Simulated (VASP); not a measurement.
All values below come from LDA (Ceperley-Alder, Perdew-Zunger) with spin-orbit coupling, VASP's LDA PAW potentials (set 64) (plane waves; VASP).

Input for VASP

INCAR:
```
SYSTEM  =  Ca3PbO
PREC  =  Accurate; ENCUT  =  400; LREAL  =  .False.
LASPH  =  .True.
EDIFF  =  1E-6; NELM  =  100; ALGO  =  Normal
LMAXMIX  =  4
ISMEAR  =  0; SIGMA  =  0.1
GGA_COMPAT  =  .False.
MAGMOM  =  15*0.0; LSORBIT  =  .True.; LNONCOLLINEAR  =  .True.
ISIF  =  2
LWAVE  =  .False.; LCHARG  =  .False.; LORBIT  =  11
```

### POSCAR
```
Ca3PbO
1
    4.8459300000     0.0000000000     0.0000000000
    0.0000000000     4.8459300000     0.0000000000
    0.0000000000     0.0000000000     4.8459300000
Ca Pb O
3 1 1
Direct
  0.5000000000   0.0000000000   0.5000000000
  0.0000000000   0.5000000000   0.5000000000
  0.5000000000   0.5000000000   0.0000000000
  0.0000000000   0.0000000000   0.0000000000
  0.5000000000   0.5000000000   0.5000000000
```

**KPOINTS**
```
Automatic
0
Gamma
 6 6 6
0 0 0
```

POTCAR, in this order: Ca_sv Pb_d O (LDA.64 set). Program: vasp_ncl.

At this cut-off the stress carries a Pulay error, which pulls relaxed volumes low.

Q: What does the run give for the energy per atom (σ→0), pressure?

A: 
- energy per atom (σ→0) = -5.142 eV/atom
- pressure = -47.9 kbar

File OSZICAR:
```
...
DAV:   9    -0.257077742805E+02    0.23099E-01   -0.13171E-01  3392   0.163E+00    0.211E-01
DAV:  10    -0.257101059987E+02   -0.23317E-02   -0.26742E-02  3800   0.536E-01    0.227E-01
DAV:  11    -0.257098596807E+02    0.24632E-03   -0.90878E-03  3024   0.376E-01    0.605E-02
DAV:  12    -0.257098122805E+02    0.47400E-04   -0.14283E-03  3120   0.170E-01    0.300E-02
DAV:  13    -0.257098025459E+02    0.97346E-05   -0.14293E-04  3552   0.557E-02    0.162E-02
DAV:  14    -0.257097992055E+02    0.33404E-05   -0.33934E-05  3064   0.230E-02    0.250E-03
DAV:  15    -0.257097995020E+02   -0.29652E-06   -0.33455E-06  3016   0.869E-03
   1 F= -.25709800E+02 E0= -.25709325E+02  d E =-.949222E-03  mag=     0.0000    -0.0000    -0.0000
```

The structure comes from a computed database's Ca3PbO entry (Pm-3m); how it stands against other phases isn't given here. The cell was not relaxed at this level. The run is one of a series of settings (GGA_COMPAT = .FALSE., LNONCOLLINEAR = .TRUE., LSORBIT = .TRUE., MAGMOM = 0.0 0.0 0.0 0.0 0.0 0.0 0.0 0.0 0.0 0.0 0.0 0.0 0.0 0.0 0.0, program vasp_ncl against the base run), some of them coarse on purpose.
